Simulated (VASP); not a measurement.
Computed with r2SCAN meta-GGA, VASP's PBE PAW potentials (set 64) (plane waves; VASP).

Input for VASP

### POSCAR
```
AlN
1
    0.0000000000     2.1838093817     2.2165665225
    2.1838093817     0.0000000000     2.2165665225
    2.1838093817     2.1838093817     0.0000000000
Al N
1 1
Direct
  0.0000000000   0.0000000000   0.0000000000
  0.2500000000   0.2500000000   0.2500000000
```

### KPOINTS
```
Automatic mesh
0
Gamma
10 10 10
0 0 0
```

### INCAR
```
SYSTEM=AlN
PREC=Accurate; ENCUT=600; LREAL=F
LASPH=T
EDIFF=1E-7; NELM=100; ALGO=Normal
LMIXTAU=T
ISMEAR=0; SIGMA=0.05
METAGGA=R2SCAN
ISIF=2
LWAVE=F; LCHARG=F
```

POTCAR, in this order: Al N (PBE.64 set). Program: vasp_std.

What VASP printed:

**OUTCAR**
```
 ion  position               nearest neighbor table
   1  0.000  0.000  0.000-   2 1.90   2 1.90   2 1.90   2 1.90
   2  0.250  0.250  0.250-   1 1.90   1 1.90   1 1.90   1 1.90
  LATTYP: Found a body centered tetragonal cell.
 ALAT       =     3.0883728452
 C/A-ratio  =     1.4354267659
 Subroutine PRICEL returns:
 Original cell was already a primitive cell.
 Subroutine GETGRP returns: Found  8 space group operations
The static configuration has the point symmetry D_2d.
The dynamic configuration has the point symmetry D_2d.
 Subroutine INISYM returns: Found  8 space group operations
 Subroutine IBZKPT returns following result:
 Found    102 irreducible k-points:

 Following reciprocal coordinates:
            Coordinates               Weight
  0.000000  0.000000  0.000000      1.000000
  0.100000  0.000000  0.000000      8.000000
  0.200000  0.000000  0.000000      8.000000
  0.300000  0.000000  0.000000      8.000000
  0.400000  0.000000  0.000000      8.000000
  0.500000  0.000000  0.000000      4.000000
  0.100000  0.100000  0.000000      2.000000
  0.200000  0.100000  0.000000      8.000000
  0.300000  0.100000  0.000000      8.000000
  0.400000  0.100000  0.000000      8.000000
  0.500000  0.100000  0.000000      8.000000
 -0.400000  0.100000  0.000000      8.000000
 -0.300000  0.100000  0.000000      8.000000
 -0.200000  0.100000  0.000000      8.000000
 -0.100000  0.100000  0.000000      4.000000
  0.200000  0.200000  0.000000      2.000000
  0.300000  0.200000  0.000000      8.000000
  0.400000  0.200000  0.000000      8.000000
  0.500000  0.200000  0.000000      8.000000
 -0.400000  0.200000  0.000000      8.000000
 -0.300000  0.200000  0.000000      8.000000
 -0.200000  0.200000  0.000000      4.000000
  0.300000  0.300000  0.000000      2.000000
...
```

### OSZICAR
```
       N       E                     dE             d eps       ncg     rms          rms(c)
DAV:   1     0.105992755334E+02    0.10599E+02   -0.44719E+03  1640   0.974E+02
DAV:   2    -0.227318385619E+02   -0.33331E+02   -0.32124E+02  2168   0.171E+02
DAV:   3    -0.234940023374E+02   -0.76216E+00   -0.76216E+00  1912   0.330E+01
DAV:   4    -0.234965629276E+02   -0.25606E-02   -0.25606E-02  2536   0.182E+00
DAV:   5    -0.234965708496E+02   -0.79220E-05   -0.79220E-05  1968   0.677E-02    0.879E+00
DAV:   6    -0.188579658494E+02    0.46386E+01   -0.90052E+00  1872   0.215E+01    0.396E+00
DAV:   7    -0.192972292380E+02   -0.43926E+00   -0.11236E+00  2120   0.794E+00    0.218E+00
DAV:   8    -0.187513326825E+02    0.54590E+00   -0.86025E-01  1648   0.748E+00    0.156E+00
DAV:   9    -0.191617854586E+02   -0.41045E+00   -0.21612E-01  1632   0.530E+00    0.649E-01
DAV:  10    -0.191622172931E+02   -0.43183E-03   -0.28625E-02  1744   0.132E+00    0.379E-01
DAV:  11    -0.191611693814E+02    0.10479E-02   -0.43189E-04  1936   0.261E-01    0.354E-01
DAV:  12    -0.191625195633E+02   -0.13502E-02   -0.13377E-04  2088   0.914E-02    0.323E-01
DAV:  13    -0.191754092269E+02   -0.12890E-01   -0.80616E-03  1632   0.829E-01    0.117E-01
DAV:  14    -0.191754687785E+02   -0.59552E-04   -0.67953E-05  2160   0.101E-01    0.117E-01
DAV:  15    -0.191753641429E+02    0.10464E-03   -0.23578E-04  1984   0.102E-01    0.790E-02
DAV:  16    -0.191753599195E+02    0.42234E-05   -0.17569E-04  1720   0.114E-01    0.273E-02
DAV:  17    -0.191753510003E+02    0.89192E-05   -0.63974E-06  2240   0.317E-02    0.178E-02
DAV:  18    -0.191753597905E+02   -0.87902E-05   -0.51366E-06  1840   0.216E-02    0.970E-03
DAV:  19    -0.191753555817E+02    0.42087E-05   -0.31301E-06  1912   0.144E-02    0.424E-03
DAV:  20    -0.191753576282E+02   -0.20464E-05   -0.91583E-07  1704   0.926E-03    0.539E-03
DAV:  21    -0.191753570419E+02    0.58632E-06   -0.26161E-08   896   0.262E-03    0.365E-03
DAV:  22    -0.191753578991E+02   -0.85729E-06   -0.38612E-08   856   0.283E-03    0.135E-03
DAV:  23    -0.191753566794E+02    0.12197E-05   -0.18539E-08   832   0.142E-03    0.363E-04
DAV:  24    -0.191753571679E+02   -0.48854E-06   -0.37072E-09   840   0.681E-04    0.138E-04
DAV:  25    -0.191753569444E+02    0.22352E-06   -0.43012E-10   832   0.323E-04    0.132E-04
DAV:  26    -0.191753569550E+02   -0.10607E-07   -0.16439E-10   816   0.167E-04
   1 F= -.19175357E+02 E0= -.19175357E+02  d E =-.688953E-13
```

File OUTCAR:
```
------------------------ aborting loop because EDIFF is reached ----------------------------------------
  FORCE on cell =-STRESS in cart. coord.  units (eV):
  Direction    XX          YY          ZZ          XY          YZ          ZX
  --------------------------------------------------------------------------------------
  Total       -0.3084435     -0.3084435     -0.6129884      0.0000000      0.0000000      0.0000000
  in kB      -23.3746963    -23.3746963    -46.4539479      0.0000000      0.0000000      0.0000000
  external PRESSURE =     -31.0677802 kB  Pullay stress =       0.0000000 kB
  volume of cell :       21.14
      direct lattice vectors                 reciprocal lattice vectors
     0.000000000  2.183809382  2.216566522    -0.228957712  0.228957712  0.225574101
     2.183809382  0.000000000  2.216566522     0.228957712 -0.228957712  0.225574101
     2.183809382  2.183809382  0.000000000     0.228957712  0.228957712 -0.225574101
  FREE ENERGIE OF THE ION-ELECTRON SYSTEM (eV)
  ---------------------------------------------------
  free  energy   TOTEN  =       -19.1753569550 eV

  energy  without entropy=      -19.1753569550  energy(sigma->0) =      -19.17535696
```
(Selected blocks of OUTCAR.)

The compound is AlN in the zinc blende structure, a metastable form; wurtzite is the usual one. This cell was strained or had an atom moved on purpose.
